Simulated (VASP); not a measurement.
Level of theory: r2SCAN meta-GGA, VASP's PBE PAW potentials (set 64) (plane waves; VASP).

The input files of a VASP run:

### KPOINTS
```
Regular mesh
0
G
 7 7 4
```

**INCAR**
```
SYSTEM=PbI2
PREC=Accurate; ENCUT=400; LREAL=F
LASPH=T; NBANDS=54
EDIFF=1E-7; NELM=100; ALGO=Normal
LMAXMIX=4; LMIXTAU=T
ISMEAR=0; SIGMA=0.01
METAGGA=R2SCAN
LWAVE=F; LCHARG=F; NEDOS=1001
LOPTICS=T; LPEAD=T; CSHIFT=0.1
```

POSCAR:
```
PbI2
7.2445350
  0.3193665160  -0.5531590548   0.0000000000
  0.3193665160   0.5531590548   0.0000000000
  0.0000000000   0.0000000000   0.9999999404
Pb I
1 2
Direct
  0.0000000000   0.0000000000   0.0000000000
  0.3333330000   0.6666670000   0.2572128700
  0.6666670000   0.3333330000   0.7427871300
```

POTCAR, in this order: Pb_d I (PBE.64 set). Program: vasp_std.

Output of the run:

File OSZICAR:
```
       N       E                     dE             d eps       ncg     rms          rms(c)
DAV:   1     0.123581076568E+03    0.12358E+03   -0.84162E+03  3024   0.377E+02
DAV:   2    -0.889144225899E+02   -0.21250E+03   -0.19347E+03  3264   0.131E+02
DAV:   3    -0.112774606473E+03   -0.23860E+02   -0.23329E+02  3638   0.496E+01
DAV:   4    -0.113559053682E+03   -0.78445E+00   -0.78320E+00  3752   0.957E+00
DAV:   5    -0.113590716755E+03   -0.31663E-01   -0.31660E-01  4400   0.196E+00    0.352E+00
DAV:   6    -0.110514371796E+03    0.30763E+01   -0.13045E+00  4224   0.748E+00    0.289E+00
DAV:   7    -0.107514796778E+03    0.29996E+01   -0.54914E-01  3300   0.246E+00    0.187E+00
DAV:   8    -0.107310200619E+03    0.20460E+00   -0.40797E-01  3396   0.155E+00    0.425E-01
DAV:   9    -0.107627936646E+03   -0.31774E+00   -0.72219E-02  3318   0.809E-01    0.507E-01
DAV:  10    -0.107633765932E+03   -0.58293E-02   -0.24180E-03  4158   0.134E-01    0.555E-01
DAV:  11    -0.107602623563E+03    0.31142E-01   -0.63254E-02  3260   0.875E-01    0.580E-01
DAV:  12    -0.107630669874E+03   -0.28046E-01   -0.20333E-02  3354   0.538E-01    0.782E-01
DAV:  13    -0.107675861781E+03   -0.45192E-01   -0.81523E-02  3090   0.849E-01    0.137E+00
DAV:  14    -0.107673510316E+03    0.23515E-02   -0.48126E-03  3292   0.250E-01    0.159E+00
DAV:  15    -0.107675115564E+03   -0.16052E-02   -0.26885E-04  3564   0.558E-02    0.173E+00
DAV:  16    -0.107675052019E+03    0.63545E-04   -0.96535E-06  3932   0.104E-02    0.172E+00
DAV:  17    -0.107675414671E+03   -0.36265E-03   -0.15618E-04  3406   0.770E-02    0.140E+00
DAV:  18    -0.107677415665E+03   -0.20010E-02   -0.48530E-04  4186   0.124E-01    0.915E-01
DAV:  19    -0.107680633942E+03   -0.32183E-02   -0.24389E-04  3238   0.701E-02    0.732E-01
DAV:  20    -0.107689110686E+03   -0.84767E-02   -0.78428E-03  3224   0.362E-01    0.132E-01
DAV:  21    -0.107689232849E+03   -0.12216E-03   -0.34588E-04  3836   0.628E-02    0.421E-02
DAV:  22    -0.107689166852E+03    0.65997E-04   -0.12101E-04  3352   0.351E-02    0.280E-02
DAV:  23    -0.107689271456E+03   -0.10460E-03   -0.10575E-04  3246   0.349E-02    0.138E-02
DAV:  24    -0.107689284314E+03   -0.12858E-04   -0.65461E-06  3326   0.107E-02    0.312E-02
DAV:  25    -0.107689280985E+03    0.33293E-05   -0.75445E-06  3404   0.103E-02    0.435E-02
DAV:  26    -0.107689286307E+03   -0.53220E-05   -0.14590E-06  3276   0.374E-03    0.398E-02
DAV:  27    -0.107689281517E+03    0.47907E-05   -0.78189E-07  3374   0.498E-03    0.301E-02
DAV:  28    -0.107689285742E+03   -0.42251E-05   -0.11079E-06  3224   0.439E-03    0.151E-02
DAV:  29    -0.107689284340E+03    0.14018E-05   -0.85468E-07  3186   0.299E-03    0.664E-03
DAV:  30    -0.107689285398E+03   -0.10579E-05   -0.89927E-08  3538   0.122E-03    0.386E-03
DAV:  31    -0.107689284604E+03    0.79379E-06   -0.59454E-08  3066   0.952E-04    0.266E-03
DAV:  32    -0.107689284948E+03   -0.34447E-06   -0.13416E-08  2822   0.380E-04    0.738E-04
DAV:  33    -0.107689284794E+03    0.15396E-06   -0.38675E-09  1836   0.216E-04    0.275E-04
DAV:  34    -0.107689284919E+03   -0.12467E-06   -0.29474E-09  1788   0.149E-04    0.336E-04
DAV:  35    -0.107689284873E+03    0.45663E-07   -0.65671E-10  1758   0.101E-04
   1 F= -.10768928E+03 E0= -.10768928E+03  d E =-.856755E-27
 imaginary and real dielectric function
```

**OUTCAR**
```
------------------------ aborting loop because EDIFF is reached ----------------------------------------
  FORCE on cell =-STRESS in cart. coord.  units (eV):
  Direction    XX          YY          ZZ          XY          YZ          ZX
  --------------------------------------------------------------------------------------
  Total       -0.0103034     -0.0103034      0.0242019      0.0000000      0.0000000      0.0000000
  in kB       -0.1228827     -0.1228827      0.2886415      0.0000000      0.0000000      0.0000000
  external PRESSURE =       0.0142920 kB  Pullay stress =       0.0000000 kB
  volume of cell :      134.34
      direct lattice vectors                 reciprocal lattice vectors
     2.313661903 -4.007380133  0.000000000     0.216107634 -0.124769796  0.000000000
     2.313661903  4.007380133  0.000000000     0.216107634  0.124769796  0.000000000
     0.000000000  0.000000000  7.244534568     0.000000000  0.000000000  0.138035093
 POSITION                                       TOTAL-FORCE (eV/Angst)
 -----------------------------------------------------------------------------------
      0.00000      0.00000      0.00000         0.000000     -0.000000      0.000000
      2.31366      1.33580      1.86339         0.000000      0.000000     -0.011967
      2.31366     -1.33580      5.38115        -0.000000     -0.000000      0.011967
 -----------------------------------------------------------------------------------
    total drift:                                0.000000     -0.000000      0.000000
  FREE ENERGIE OF THE ION-ELECTRON SYSTEM (eV)
  ---------------------------------------------------
  free  energy   TOTEN  =      -107.6892848733 eV

  energy  without entropy=     -107.6892848733  energy(sigma->0) =     -107.68928487

 plasma frequency squared (from intraband transitions) (eV^2)
  --------------------------------------------------------------------------------------
       0.000       0.000       0.000
       0.000       0.000       0.000
       0.000       0.000       0.000

 plasma frequency squared (from interband transitions, int dw w eps(2)(w)) (eV^2)
  --------------------------------------------------------------------------------------
     244.047       0.000       0.000       0.000      -0.000      -0.000
       0.000      -0.000     244.047       0.000      -0.000       0.000
      -0.000       0.000      -0.000      -0.000     243.898       0.000
```
(Selected blocks of OUTCAR.)

The dielectric response may not be converged in the k-mesh; for small gaps it tends to come out too large.

The compound is PbI2 in the 1T layered structure. It was relaxed first, which changed the volume by +7 %.
